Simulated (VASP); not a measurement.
The system is CrF2.

```
Cr F
1.0
     3.03648    0.00000    0.00000
    -1.51824    2.62967    0.00000
     0.00000    0.00000    4.89848
Cr F
1 2
Direct
  0.00000 0.00000 0.00000
  0.33333 0.66667 0.25200
  0.66667 0.33333 0.74800
```

Measurements of this composition are mostly on another form, of space group No. 14.

* Program: VASP 6.6.1
* Task: relaxation of cell and atoms
* Functional: revPBE
* Dispersion: dDsC
* Potentials or basis: VASP PAW PBE potentials, release 64 (Cr_pv, F)
* Cutoff: 600 eV
* k mesh: 7 × 7 × 5
* Occupations: fermi-dirac, width 0.05 eV
* Spin: collinear spin, ferromagnetic start
* Starting moments: [3.0, 0.0, 0.0] μB

At the start: pressure 0.4 GPa; volume 13.04 Å³/atom.

Question: How do energy, volume and symmetry change on relaxing?

Answer: Over 12 steps the energy falls by 175.1 meV/atom and the volume is 13.47 Å³/atom (+3.3 %); space group P-3m1 (No. 164, to 0.05 Å); moment 4.00 μB per cell.

The path:
```tsv
step	energy change (eV)	largest force (eV/Å)	pressure (GPa)	volume (Å³)
1	0.0000	0.9666	0.44	39.11
2	-0.1943	0.6209	2.27	39.27
3	-0.4841	0.1782	4.32	39.22
4	-0.4876	0.3487	4.29	39.11
5	-0.4784	0.2241	-6.07	42.67
6	-0.5221	0.0125	-1.72	40.96
7	-0.5205	0.1206	0.24	40.31
8	-0.5202	0.1242	0.35	40.29
9	-0.5234	0.0645	0.18	40.34
10	-0.5243	0.0295	0.13	40.37
11	-0.5249	0.0409	-0.06	40.43
12	-0.5252	0.0081	-0.02	40.41
```

Final structure:
```cif
data_structure
_symmetry_space_group_name_H-M 'P 1'
_symmetry_Int_Tables_number 1
_cell_length_a 3.3567
_cell_length_b 3.3567
_cell_length_c 4.1409
_cell_angle_alpha 90.000
_cell_angle_beta 90.000
_cell_angle_gamma 120.000
_cell_volume 40.41
loop_
_atom_site_label
_atom_site_type_symbol
_atom_site_fract_x
_atom_site_fract_y
_atom_site_fract_z
_atom_site_occupancy
Cr1 Cr 0.00000 0.00000 0.00000 1
F1 F 0.33333 0.66667 0.21145 1
F2 F 0.66667 0.33333 0.78855 1
```

The VASP run behind this (3 atoms in its input) took 3 min of wall time on one MPI rank of Intel Xeon 6975P-C (Granite Rapids). Command: `mpirun -np 1 vasp_std > vasp.out`. The host was shared with other jobs.
